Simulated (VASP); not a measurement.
All values below come from vdW-DF-cx, VASP's PBE PAW potentials (set 64) (plane waves; VASP 6.6.1).

Input for VASP

POSCAR:
```
Mg2Ge
6.3759060
  0.0000000000   0.4999999816   0.4999999816
  0.4999999816   0.0000000000   0.4999999816
  0.4999999816   0.4999999816   0.0000000000
Mg Ge
2 1
Cartesian
  0.2499999908   0.2499999908   0.2499999908
  0.7499999725   0.7499999725   0.7499999725
  0.0000000000   0.0000000000   0.0000000000
```

**INCAR**
```
! general
SYSTEM    =  Mg2Ge
PREC      =  Accurate
ENCUT     =  520   ! plane-wave cut-off (eV)
LREAL     =  .False.
LASPH     =  .True.   ! aspherical one-centre terms

! electronic loop
EDIFF     =  1E-7
NELM      =  100   ! most electronic steps
ALGO      =  Normal   ! blocked Davidson
LMAXMIX   =  4

! smearing
ISMEAR    =  -5

! functional
GGA       =  CX
LUSE_VDW  =  .True.
AGGAC     =  0.0

! ions
ISIF      =  2   ! forces and stress, cell fixed

! output
LWAVE     =  .False.
LCHARG    =  .True.
LORBIT    =  11
NEDOS     =  601

! other
LEFG      =  .True.
```

KPOINTS:
```
Automatic mesh
0
Gamma
7 7 7
0 0 0
```

POTCAR, in this order: Mg Ge_d (PBE.64 set). Program: vasp_std.

Output

OSZICAR:
```
       N       E                     dE             d eps       ncg     rms          rms(c)
DAV:   1     0.858093054191E+02    0.85809E+02   -0.91388E+03   530   0.232E+03
DAV:   2     0.692598465937E+01   -0.78883E+02   -0.77100E+02   530   0.408E+02
DAV:   3    -0.277292629229E+01   -0.96989E+01   -0.95796E+01   635   0.991E+01
DAV:   4    -0.306757658154E+01   -0.29465E+00   -0.29446E+00   595   0.181E+01
DAV:   5    -0.307358044864E+01   -0.60039E-02   -0.60036E-02   648   0.281E+00    0.340E+00
DAV:   6    -0.262799350155E+01    0.44559E+00   -0.67205E-01   635   0.460E+00    0.174E+00
DAV:   7    -0.255236510911E+01    0.75628E-01   -0.31397E-01   640   0.395E+00    0.560E-01
DAV:   8    -0.255580231909E+01   -0.34372E-02   -0.18438E-02   630   0.244E+00    0.131E-01
DAV:   9    -0.255569587618E+01    0.10644E-03   -0.15356E-03   650   0.788E-01    0.239E-02
DAV:  10    -0.255571748205E+01   -0.21606E-04   -0.52663E-05   575   0.616E-02    0.105E-02
DAV:  11    -0.255572414027E+01   -0.66582E-05   -0.95073E-06   570   0.210E-02    0.198E-03
DAV:  12    -0.255572430612E+01   -0.16585E-06   -0.64571E-07   655   0.433E-03    0.133E-03
DAV:  13    -0.255572413160E+01    0.17452E-06   -0.18963E-07   577   0.247E-03    0.136E-04
DAV:  14    -0.255572412196E+01    0.96452E-08   -0.11712E-08   325   0.926E-04
   1 F= -.25557241E+01 E0= -.25557241E+01  d E =0.000000E+00
```

**OUTCAR**
```
------------------------ aborting loop because EDIFF is reached ----------------------------------------
  FORCE on cell =-STRESS in cart. coord.  units (eV):
  Direction    XX          YY          ZZ          XY          YZ          ZX
  --------------------------------------------------------------------------------------
  Total       -0.0062596     -0.0062596     -0.0062596      0.0000000     -0.0000000      0.0000000
  in kB       -0.1547705     -0.1547705     -0.1547705      0.0000000     -0.0000000      0.0000000
  external PRESSURE =      -0.1547705 kB  Pullay stress =       0.0000000 kB
  volume of cell :       64.80
      direct lattice vectors                 reciprocal lattice vectors
     0.000000000  3.187952883  3.187952883    -0.156840461  0.156840461  0.156840461
     3.187952883  0.000000000  3.187952883     0.156840461 -0.156840461  0.156840461
     3.187952883  3.187952883  0.000000000     0.156840461  0.156840461 -0.156840461
  FREE ENERGIE OF THE ION-ELECTRON SYSTEM (eV)
  ---------------------------------------------------
  free  energy   TOTEN  =        -2.5557241220 eV

  energy  without entropy=       -2.5557241220  energy(sigma->0) =       -2.55572412

 total charge

# of ion       s       p       d       tot
------------------------------------------
    1        0.176   0.136   0.023   0.335
    2        0.176   0.136   0.023   0.335
    3        1.114   1.392   9.962  12.467
--------------------------------------------------
tot          1.465   1.664  10.008  13.137

 Electric field gradients after diagonalization (V/A^2)
 (convention: |V_zz| > |V_xx| > |V_yy|)
----------------------------------------------------------------------
 ion       V_xx      V_yy      V_zz     asymmetry (V_yy - V_xx)/ V_zz
----------------------------------------------------------------------
   1       0.000     0.000    -0.000       0.000
   2       0.000     0.000    -0.000       0.000
   3       0.003     0.003    -0.007       0.000
```
(Selected blocks of OUTCAR.)

**OUTCAR**
```
 val. band max:        3.4992262672   @ k =   0.0000   0.0000   0.0000

 cond. band min:       3.7848570991   @ k =   0.4286   0.4286   0.0000


 Fermi energy:         3.5158507537

 k-point     1 :       0.0000    0.0000    0.0000
  band No.  band energies     occupation
      1     -20.1424      2.00000
      2     -20.1424      2.00000
      3     -20.1424      2.00000
      4     -20.1234      2.00000
      5     -20.1234      2.00000
      6      -6.2410      2.00000
      7       3.4992      2.00000
      8       3.4992      2.00000
      9       3.4992      2.00000
     10       4.5954      0.00000
     11       6.3930      0.00000
     12       6.3930      0.00000
     13       6.3930      0.00000

 k-point     2 :       0.1429    0.0000    0.0000
  band No.  band energies     occupation
      1     -20.1423      2.00000
      2     -20.1422      2.00000
      3     -20.1422      2.00000
      4     -20.1234      2.00000
      5     -20.1234      2.00000
      6      -6.0734      2.00000
      7       1.9277      2.00000
      8       3.3064      2.00000
      9       3.3064      2.00000
     10       5.2161      0.00000
     11       6.7266      0.00000
     12       6.7266      0.00000
     13       7.0481      0.00000

 k-point     3 :       0.2857    0.0000    0.0000
  band No.  band energies     occupation
      1     -20.1422      2.00000
      2     -20.1417      2.00000
      3     -20.1417      2.00000
      4     -20.1233      2.00000
      5     -20.1233      2.00000
      6      -5.6189      2.00000
      7       0.1014      2.00000
      8       2.9895      2.00000
      9       2.9895      2.00000
     10       4.9067      0.00000
     11       6.7269      0.00000
     12       6.7269      0.00000
     13       8.5903      0.00000

 k-point     4 :       0.4286    0.0000    0.0000
  band No.  band energies     occupation
      1     -20.1422      2.00000
      2     -20.1413      2.00000
      3     -20.1413      2.00000
...
```

The compound is Mg2Ge in the antifluorite structure. It was relaxed first.
